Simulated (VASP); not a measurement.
# ZrNb3 (Fm-3m) in VASP: further runs

The runs below take ZrNb3 through single point, with r2SCAN.

All numbers are computed with VASP 6.6.1; they aren't measurements. Logs are shortened: lines on timing, memory, paths and dates and some standing lists are left out, and cuts for length are marked.

## 1. The cell of the first run

Symmetry: Fm-3m, No. 225, cubic system. Conventional cell: a = 6.687 Å, b = 6.687 Å, c = 6.687 Å, α = 90.00°, β = 90.00°, γ = 90.00°. Zr (site symmetry m-3m) has 14 Nb at 2.90 to 3.34 Å within 3.8 Å. Within 3.8 Å of Nb (site symmetry m-3m) lie 8 Nb at 2.90 Å and 6 Zr at 3.34 Å. Nb (site symmetry -43m) has 4 Zr at 2.90 Å and 10 Nb at 2.90 to 3.34 Å within 3.8 Å.

## 2. Single point, r2SCAN

File POSCAR:

```
ZrNb3
1.0
    0.0000000000      3.3437169215      3.3437169215
    3.3437169215      0.0000000000      3.3437169215
    3.3437169215      3.3437169215      0.0000000000
Zr Nb
1 3
Direct
    0.0000000000      0.0000000000      0.0000000000
    0.5000000000      0.5000000000      0.5000000000
    0.2500000000      0.2500000000      0.2500000000
    0.7500000000      0.7500000000      0.7500000000
```

File INCAR.step1:

```
  ALGO = Normal
  EDIFF = 1E-4
  ENCUT = 520
  GGA = PE
  ISMEAR = -1
  LASPH = T
  LCHARG = F
  LREAL = F
  LWAVE = T
  NBANDS = 34
  NELM = 80
  PREC = Accurate
  SIGMA = 0.05
```

File INCAR.step2:

```
  ALGO = Normal
  EDIFF = 1E-6
  ENCUT = 520
  ISIF = 2
  ISMEAR = -1
  ISTART = 1
  LASPH = T
  LCHARG = F
  LMIXTAU = T
  LREAL = F
  LWAVE = F
  METAGGA = R2SCAN
  NBANDS = 34
  NELM = 80
  PREC = Accurate
  SIGMA = 0.05
```

File KPOINTS:

```
k-points
0
Gamma
  5 5 5
```

Potentials or basis: VASP PAW PBE potentials, release 64 (Zr_sv, Nb_sv).

On the command line:

```sh
$ cat potpaw_PBE.64/Zr_sv/POTCAR potpaw_PBE.64/Nb_sv/POTCAR > POTCAR
$ cp INCAR.step1 INCAR
$ mpirun -np 1 vasp_std > vasp.out
$ cp INCAR.step2 INCAR
$ mpirun -np 1 vasp_std > vasp.out
```

OUTCAR:

```text
EDIFF = 1E-6
   ENCUT = 520
   ISIF = 2
   ISMEAR = -1
   ISTART = 1
   LASPH = T
   LREAL = F
   METAGGA = R2SCAN
   NELM = 80
   PREC = Accurate

 ion  position               nearest neighbor table
   1  0.000  0.000  0.000-   4 2.90   4 2.90   4 2.90   3 2.90   3 2.90   3 2.90   4 2.90   3 2.90
                             2 3.34   2 3.34   2 3.34   2 3.34   2 3.34   2 3.34
   2  0.500  0.500  0.500-   3 2.90   3 2.90   3 2.90   4 2.90   4 2.90   4 2.90   4 2.90   3 2.90
                             1 3.34   1 3.34   1 3.34   1 3.34   1 3.34   1 3.34
   3  0.250  0.250  0.250-   1 2.90   1 2.90   1 2.90   2 2.90   2 2.90   2 2.90   2 2.90   1 2.90

   4  0.750  0.750  0.750-   2 2.90   2 2.90   2 2.90   1 2.90   1 2.90   1 2.90   2 2.90   1 2.90

  LATTYP: Found a face centered cubic cell.
 ALAT       =     6.6874338430

  Lattice vectors:

 A1 = (   0.0000000000,   3.3437169215,   3.3437169215)
 A2 = (   3.3437169215,   0.0000000000,   3.3437169215)
 A3 = (   3.3437169215,   3.3437169215,   0.0000000000)

Analysis of symmetry for initial positions (statically):
=====================================================================
 Subroutine PRICEL returns:
 Original cell was already a primitive cell.

 Routine SETGRP: Setting up the symmetry group for a
 face centered cubic supercell.

 Subroutine GETGRP returns: Found 48 space group operations
 (whereof 48 operations were pure point group operations)
 out of a pool of 48 trial point group operations.

The static configuration has the point symmetry O_h .

Analysis of symmetry for dynamics (positions and initial velocities):
=====================================================================
 Subroutine PRICEL returns:
 Original cell was already a primitive cell.

 Routine SETGRP: Setting up the symmetry group for a
 face centered cubic supercell.

 Subroutine GETGRP returns: Found 48 space group operations
 (whereof 48 operations were pure point group operations)
 out of a pool of 48 trial point group operations.

The dynamic configuration has the point symmetry O_h .

 Subroutine INISYM returns: Found 48 space group operations
 (whereof 48 operations are pure point group operations),
 and found     1 'primitive' translations

----------------------------------------------------------------------------------------

                                     Primitive cell

  volume of cell :      74.7685

  direct lattice vectors                    reciprocal lattice vectors
     0.000000000  3.343716921  3.343716921    -0.149534190  0.149534190  0.149534190
     3.343716921  0.000000000  3.343716921     0.149534190 -0.149534190  0.149534190
     3.343716921  3.343716921  0.000000000     0.149534190  0.149534190 -0.149534190

  length of vectors
     4.728729819  4.728729819  4.728729819     0.259000814  0.259000814  0.259000814

  position of ions in fractional coordinates (direct lattice)
     0.000000000  0.000000000  0.000000000
     0.500000000  0.500000000  0.500000000
     0.250000000  0.250000000  0.250000000
     0.750000000  0.750000000  0.750000000

  ion indices of the primitive-cell ions
   primitive index   ion index
                 1           1
                 2           2
                 3           3
                 4           4

----------------------------------------------------------------------------------------

 KPOINTS: k-points

Automatic generation of k-mesh.
 Grid dimensions read from file:
 generate k-points for:    5    5    5

 Generating k-lattice:

  Cartesian coordinates                     Fractional coordinates (reciprocal lattice)
    -0.029906838  0.029906838  0.029906838     0.200000000  0.000000000  0.000000000
     0.029906838 -0.029906838  0.029906838     0.000000000  0.200000000  0.000000000
     0.029906838  0.029906838 -0.029906838     0.000000000  0.000000000  0.200000000

  Length of vectors
     0.051800163  0.051800163  0.051800163

  Shift w.r.t. Gamma in fractional coordinates (k-lattice)
     0.000000000  0.000000000  0.000000000

 Subroutine IBZKPT returns following result:
 ===========================================

 Found     10 irreducible k-points:

 Following reciprocal coordinates:
            Coordinates               Weight
  0.000000  0.000000  0.000000      1.000000
  0.200000  0.000000  0.000000      8.000000
  0.400000  0.000000  0.000000      8.000000
  0.200000  0.200000  0.000000      6.000000
  0.400000  0.200000  0.000000     24.000000
 -0.400000  0.200000  0.000000     24.000000
 -0.200000  0.200000  0.000000     12.000000
  0.400000  0.400000  0.000000      6.000000
 -0.400000  0.400000  0.000000     12.000000
 -0.400000  0.400000  0.200000     24.000000
   k-points           NKPTS =     10   k-points in BZ     NKDIM =     10   number of bands    NBANDS=     34
   number of dos      NEDOS =    301   number of ions     NIONS =      4
   total plane-waves  NPLWV =  46656
   dimension x,y,z NGX =    36 NGY =   36 NGZ =   36
   dimension x,y,z NGXF=    72 NGYF=   72 NGZF=   72
   ions per type =               1   3
   NGX,Y,Z   is equivalent  to a cutoff of  12.66, 12.66, 12.66 a.u.
   NGXF,Y,Z  is equivalent  to a cutoff of  25.31, 25.31, 25.31 a.u.
 SYSTEM =  unknown system
   PREC   = accura    normal or accurate (medium, high low for compatibility)
   ISTART =      1    job   : 0-new  1-cont  2-samecut
   ICHARG =      0    charge: 1-file 2-atom 10-const
   ISPIN  =      1    spin polarized calculation?
   LNONCOLLINEAR =      F non collinear calculations
   LSORBIT =      F    spin-orbit coupling
   LASPH  =      T    aspherical Exc in radial PAW
   ENCUT  =  520.0 eV  38.22 Ry    6.18 a.u.   8.79  8.79  8.79*2*pi/ulx,y,z
   NELM   =     80;   NELMIN=  2; NELMDL=  0     # of ELM steps
   EDIFF  = 0.1E-05   stopping-criterion for ELM
   LREAL  =      F    real-space projection
   EDIFFG = 0.1E-04   stopping-criterion for IOM
   NSW    =      0    number of steps for IOM
   IBRION =     -1    ionic relax: 0-MD 1-quasi-New 2-CG
   NFREE  =      0    steps in history (QN), initial steepest desc. (CG)
   ISIF   =      2    stress and relaxation
   ISYM   =      2    0-nonsym 1-usesym 2-fastsym
   POTIM  = 0.5000    time-step for ionic-motion
   TEBEG  =    0.0;   TEEND  =   0.0 temperature during run
   PSTRESS=    0.0 pullay stress
   NELECT =      51.0000    total number of electrons
   NUPDOWN=      -1.0000    fix difference up-down
   EMIN   =  10.00;   EMAX   =-10.00  energy-range for DOS
   EFERMI =   0.00;   METHOD = LEGACY
   ISMEAR =    -1;   SIGMA  =   0.05  broadening in eV -4-tet -1-fermi 0-gaus
   EFERMI_NEDOS =   21; number of points for ismear=-14 and -15
   IALGO  =     38    algorithm
   IMIX   =      4    mixing-type and parameters
     AMIX     =   0.40;   BMIX     =  1.00
     AMIX_MAG =   1.60;   BMIX_MAG =  1.00
  volume/ion in A,a.u.               =      18.69       126.14
  Fermi-wavevector in a.u.,A,eV,Ry     =   1.441093  2.723271 28.255892  2.076749
  Thomas-Fermi vector in A             =   2.559764
   LORBIT       =      0    0 simple, 1 ext, 2 COOP (PROOUT), +10 PAW based schemes
   METAGGA = R2SCAN    functional components
   LHFCALC =     F    Hartree Fock is set to
   AEXX    =    0.0000 exact exchange contribution
   IVDW    =     0    specifies the selected vdW correction
   LEPSILON=     F    determine dielectric tensor
   LRPA    =     F    only Hartree local field effects (RPA)
 non-spin polarized calculation
  energy-cutoff  :      520.00
  volume of cell :       74.77
 maximum number of plane-waves:      2020
   NGX = 17   NGY = 17   NGZ = 17

 number of electron      51.0000000 magnetization

 Free energy of the ion-electron system (eV)
  ---------------------------------------------------
  ext. energy  EPLUGINS =         0.00000000
  ---------------------------------------------------
  free energy    TOTEN  =       -96.93262011 eV

  energy without entropy =      -96.89389429  energy(sigma->0) =      -96.91325720

 E-fermi :  10.8595     XC(G=0): -13.3283

 val. band max:       10.7688987576   @ k =  -0.4000   0.2000   0.0000
 cond. band min:      10.8654695493   @ k =   0.4000   0.0000   0.0000
 fundamental gap:      0.0965707916
 Fermi energy:        10.8594529494

 k-point     1 :       0.0000    0.0000    0.0000
  band No.  band energies     occupation
      1     -45.2469      2.00000
      2     -45.0773      2.00000
      3     -44.9537      2.00000
      4     -38.6580      2.00000
      5     -20.7650      2.00000
      6     -20.7650      2.00000
[... 26 lines left out ...]
     33      16.1566      0.00000
     34      16.1566      0.00000

 k-point     2 :       0.2000    0.0000    0.0000
  band No.  band energies     occupation
      1     -45.2242      2.00000
      2     -45.0827      2.00000
      3     -44.9708      2.00000
      4     -38.6600      2.00000
      5     -20.8422      2.00000
      6     -20.8201      2.00000
[... 26 lines left out ...]
     33      14.9405      0.00000
     34      15.8225      0.00000

 k-point     3 :       0.4000    0.0000    0.0000
  band No.  band energies     occupation
      1     -45.1732      2.00000
      2     -45.0995      2.00000
      3     -45.0047      2.00000
      4     -38.6634      2.00000
      5     -20.8783      2.00000
      6     -20.8783      2.00000
[... 26 lines left out ...]
     33      14.7275      0.00000
     34      15.1374      0.00000
[... 186 lines left out ...]
 k-point     9 :      -0.4000    0.4000    0.0000
  band No.  band energies     occupation
      1     -45.1120      2.00000
      2     -45.1045      2.00000
      3     -45.0607      2.00000
      4     -38.6658      2.00000
      5     -21.0359      2.00000
      6     -21.0035      2.00000
[... 26 lines left out ...]
     33      14.5743      0.00000
     34      15.1423      0.00000

 k-point    10 :      -0.4000    0.4000    0.2000
  band No.  band energies     occupation
      1     -45.1303      2.00000
      2     -45.1010      2.00000
      3     -45.0459      2.00000
      4     -38.6654      2.00000
      5     -21.0121      2.00000
      6     -20.9147      2.00000
[... 26 lines left out ...]
     33      14.6744      0.00000
     34      15.4081      0.00000

------------------------ aborting loop because EDIFF is reached ----------------------------------------

  FORCE on cell =-STRESS in cart. coord.  units (eV):
  Direction    XX          YY          ZZ          XY          YZ          ZX
  --------------------------------------------------------------------------------------
  -------------------------------------------------------------------------------------
  Total        0.6439740      0.6439740      0.6439740      0.0000000      0.0000000      0.0000000
  in kB       13.7994062     13.7994062     13.7994062      0.0000000      0.0000000      0.0000000
  external PRESSURE =      13.7994062 kB  Pullay stress =       0.0000000 kB

 VOLUME and BASIS-vectors are now :
 -----------------------------------------------------------------------------
  energy-cutoff  :      520.00
  volume of cell :       74.77
      direct lattice vectors                 reciprocal lattice vectors
     0.000000000  3.343716921  3.343716921    -0.149534190  0.149534190  0.149534190
     3.343716921  0.000000000  3.343716921     0.149534190 -0.149534190  0.149534190
     3.343716921  3.343716921  0.000000000     0.149534190  0.149534190 -0.149534190

 POSITION                                       TOTAL-FORCE (eV/Angst)
 -----------------------------------------------------------------------------------
      0.00000      0.00000      0.00000        -0.000000     -0.000000     -0.000000
      3.34372      3.34372      3.34372        -0.000000     -0.000000     -0.000000
      1.67186      1.67186      1.67186        -0.000000     -0.000000     -0.000000
      5.01558      5.01558      5.01558         0.000000      0.000000      0.000000
 -----------------------------------------------------------------------------------
    total drift:                                0.000000      0.000000      0.000000

  FREE ENERGIE OF THE ION-ELECTRON SYSTEM (eV)
  ---------------------------------------------------
  free  energy   TOTEN  =       -96.9326201090 eV

  energy  without entropy=      -96.8938942861  energy(sigma->0) =      -96.91325720
```

It took 48 s on 1 thread of Intel Xeon 6975P-C (Granite Rapids), shared host; peak memory 0.22 GiB.

Results:

| Quantity | Value |
| --- | --- |
| Free energy | -96.9326 eV |
| Pressure | 1.4 GPa |

Levels at points of the mesh, in eV from the Fermi level:
```tsv
k point	band 22	band 23	band 24	band 25	band 26	band 27	band 28	band 29
(0.00, 0.00, 0.00)	-1.10	-1.03	-1.03	-1.03	0.67	0.67	0.67	3.55
```

Caveat: the PAW data sets were made with another functional, which shifts forces and pressure a little.

## 3. Single point, r2SCAN

This run uses another cell than the first one, of 18.88 Å³/atom, 1.010 times its volume.

File POSCAR:

```
ZrNb3
1.0
    0.0000000000      3.3549375322      3.3549375322
    3.3549375322      0.0000000000      3.3549375322
    3.3549375322      3.3549375322      0.0000000000
Zr Nb
1 3
Direct
    0.0000000000      0.0000000000      0.0000000000
    0.5000000000      0.5000000000      0.5000000000
    0.2500000000      0.2500000000      0.2500000000
    0.7500000000      0.7500000000      0.7500000000
```

File INCAR.step1:

```
PREC = Accurate ; ENCUT = 520
ISMEAR = -1 ; SIGMA = 0.05
LREAL = False ; LASPH = True
NELM = 80 ; NBANDS = 34
GGA = PE ; ALGO = Normal
EDIFF = 1E-4 ; LWAVE = True
LCHARG = False
```

File INCAR.step2:

```
PREC = Accurate ; ENCUT = 520
EDIFF = 1E-6 ; ISMEAR = -1
SIGMA = 0.05 ; LREAL = False
LASPH = True ; NELM = 80
ALGO = Normal ; ISIF = 2
LWAVE = False ; LCHARG = False
METAGGA = R2SCAN ; LMIXTAU = True
NBANDS = 34 ; ISTART = 1
```

File KPOINTS:

```
Automatic mesh
0
Gamma
  5 5 5
```

Potentials or basis: VASP PAW PBE potentials, release 64 (Zr_sv, Nb_sv).

On the command line:

```sh
$ cat potpaw_PBE.64/Zr_sv/POTCAR potpaw_PBE.64/Nb_sv/POTCAR > POTCAR
$ cp INCAR.step1 INCAR
$ mpirun -np 1 vasp_std > vasp.out
$ cp INCAR.step2 INCAR
$ mpirun -np 1 vasp_std > vasp.out
```

OUTCAR:

```text
PREC = Accurate
   ENCUT = 520
   EDIFF = 1E-6
   ISMEAR = -1
   LREAL = False
   LASPH = True
   NELM = 80
   ISIF = 2
   METAGGA = R2SCAN
   ISTART = 1

 ion  position               nearest neighbor table
   1  0.000  0.000  0.000-   4 2.91   4 2.91   4 2.91   3 2.91   3 2.91   3 2.91   4 2.91   3 2.91
                             2 3.35   2 3.35   2 3.35   2 3.35   2 3.35   2 3.35
   2  0.500  0.500  0.500-   3 2.91   3 2.91   3 2.91   4 2.91   4 2.91   4 2.91   4 2.91   3 2.91
                             1 3.35   1 3.35   1 3.35   1 3.35   1 3.35   1 3.35
   3  0.250  0.250  0.250-   1 2.91   1 2.91   1 2.91   2 2.91   2 2.91   2 2.91   2 2.91   1 2.91

[... 555 lines left out ...]
  -------------------------------------------------------------------------------------
  Total       -0.0603321     -0.0603321     -0.0603321      0.0000000      0.0000000      0.0000000
  in kB       -1.2798985     -1.2798985     -1.2798985      0.0000000      0.0000000      0.0000000
  external PRESSURE =      -1.2798985 kB  Pullay stress =       0.0000000 kB

 VOLUME and BASIS-vectors are now :
 -----------------------------------------------------------------------------
  energy-cutoff  :      520.00
  volume of cell :       75.52
      direct lattice vectors                 reciprocal lattice vectors
     0.000000000  3.354937532  3.354937532    -0.149034071  0.149034071  0.149034071
     3.354937532  0.000000000  3.354937532     0.149034071 -0.149034071  0.149034071
     3.354937532  3.354937532  0.000000000     0.149034071  0.149034071 -0.149034071

 POSITION                                       TOTAL-FORCE (eV/Angst)
 -----------------------------------------------------------------------------------
      0.00000      0.00000      0.00000         0.000000     -0.000000      0.000000
      3.35494      3.35494      3.35494         0.000000     -0.000000      0.000000
      1.67747      1.67747      1.67747         0.000000      0.000000      0.000000
      5.03241      5.03241      5.03241        -0.000000     -0.000000     -0.000000
 -----------------------------------------------------------------------------------
    total drift:                                0.000000      0.000000      0.000000

  FREE ENERGIE OF THE ION-ELECTRON SYSTEM (eV)
  ---------------------------------------------------
  free  energy   TOTEN  =       -96.9358726031 eV

  energy  without entropy=      -96.8948425160  energy(sigma->0) =      -96.91535756
```

OSZICAR.step1:

```text
N       E                     dE             d eps       ncg     rms          rms(c)
DAV:   1     0.660374314528E+03    0.66037E+03   -0.27921E+04   680   0.156E+03
DAV:   2     0.154796869414E+02   -0.64489E+03   -0.62783E+03   774   0.627E+02
DAV:   3    -0.369412130737E+02   -0.52421E+02   -0.50321E+02  1200   0.128E+02
DAV:   4    -0.400773206895E+02   -0.31361E+01   -0.30929E+01  1064   0.303E+01
DAV:   5    -0.403735580040E+02   -0.29624E+00   -0.29581E+00  1224   0.857E+00    0.188E+01
DAV:   6    -0.390332500346E+02    0.13403E+01   -0.29790E+00   968   0.126E+01    0.746E+00
DAV:   7    -0.388797468509E+02    0.15350E+00   -0.12492E+00  1168   0.679E+00    0.209E+00
DAV:   8    -0.388862480869E+02   -0.65012E-02   -0.14964E-01  1016   0.224E+00    0.161E+00
DAV:   9    -0.388968288397E+02   -0.10581E-01   -0.57337E-02  1152   0.206E+00    0.734E-01
DAV:  10    -0.388964037789E+02    0.42506E-03   -0.27437E-02  1096   0.150E+00    0.243E-01
DAV:  11    -0.388961184557E+02    0.28532E-03   -0.25796E-03   982   0.384E-01    0.527E-02
DAV:  12    -0.388961132914E+02    0.51643E-05   -0.81988E-05   624   0.726E-02
   1 F= -.38896113E+02 E0= -.38877250E+02  d E =-.377265E-01
```

It took 56 s on 1 thread of Intel Xeon 6975P-C (Granite Rapids), shared host; peak memory 0.21 GiB.

What came out:

```yaml
Free_energy: -96.9359 eV
Pressure: -0.1 GPa
```

Caveat: the PAW data sets were made with another functional, which shifts forces and pressure a little.

## 4. Single point, r2SCAN

This run uses another cell than the first one, of 19.07 Å³/atom, 1.020 times its volume.

File POSCAR:

```
ZrNb3
1.0
    0.0000000000      3.3660835859      3.3660835859
    3.3660835859      0.0000000000      3.3660835859
    3.3660835859      3.3660835859      0.0000000000
Zr Nb
1 3
Direct
    0.0000000000      0.0000000000      0.0000000000
    0.5000000000      0.5000000000      0.5000000000
    0.2500000000      0.2500000000      0.2500000000
    0.7500000000      0.7500000000      0.7500000000
```

File INCAR.step1:

```
PREC = Accurate
ENCUT = 520
ISMEAR = -1
SIGMA = 0.05
LREAL = F
LASPH = T
NELM = 100
NBANDS = 34
GGA = PE
ALGO = Normal
EDIFF = 1E-4
LWAVE = T
LCHARG = F
```

File INCAR.step2:

```
PREC = Accurate
ENCUT = 520
EDIFF = 1E-7
ISMEAR = -1
SIGMA = 0.05
LREAL = F
LASPH = T
NELM = 100
ALGO = Normal
ISIF = 2
LWAVE = F
LCHARG = F
METAGGA = R2SCAN
LMIXTAU = T
NBANDS = 34
ISTART = 1
```

KPOINTS is that of step 3.

On the command line:

```sh
$ cat potpaw_PBE.64/Zr_sv/POTCAR potpaw_PBE.64/Nb_sv/POTCAR > POTCAR
$ cp INCAR.step1 INCAR
$ mpirun -np 1 vasp_std > vasp.out
$ cp INCAR.step2 INCAR
$ mpirun -np 1 vasp_std > vasp.out
```

Run time: 74 s. Hardware: 1 thread of Intel Xeon 6975P-C (Granite Rapids), shared host; peak memory 0.21 GiB.

Results (log left out):

```yaml
Free_energy: -96.9322 eV
Pressure: -1.6 GPa
```

Levels at points of the mesh, in eV from the Fermi level:
| k point | band 23 | band 24 | band 25 | band 26 | band 27 | band 28 |
| --- | --- | --- | --- | --- | --- | --- |
| (0.00, 0.00, 0.00) | -1.02 | -1.02 | -1.02 | 0.67 | 0.67 | 0.67 |

Caveat: the PAW data sets were made with another functional, which shifts forces and pressure a little.

## 5. Overview

| cell | gap on the mesh (eV) | pressure (GPa) |
| --- | --- | --- |
| a = 4.729 Å, angles 60.0°, 4 atoms | none | 1.4 |
| a = 4.745 Å, angles 60.0°, 4 atoms | none | -0.1 |
| a = 4.760 Å, angles 60.0°, 4 atoms | none | -1.6 |

Alike in all rows: task single point; level r2SCAN; potentials or basis VASP PAW PBE potentials, release 64 (Zr_sv, Nb_sv); no spin polarisation; k mesh 5 × 5 × 5; cutoff (eV) 520; smearing fermi-dirac 0.05 eV.

Caveats: the PAW data sets were made with another functional, which shifts forces and pressure a little.

Absolute energies hang on the potentials; compare differences alone.
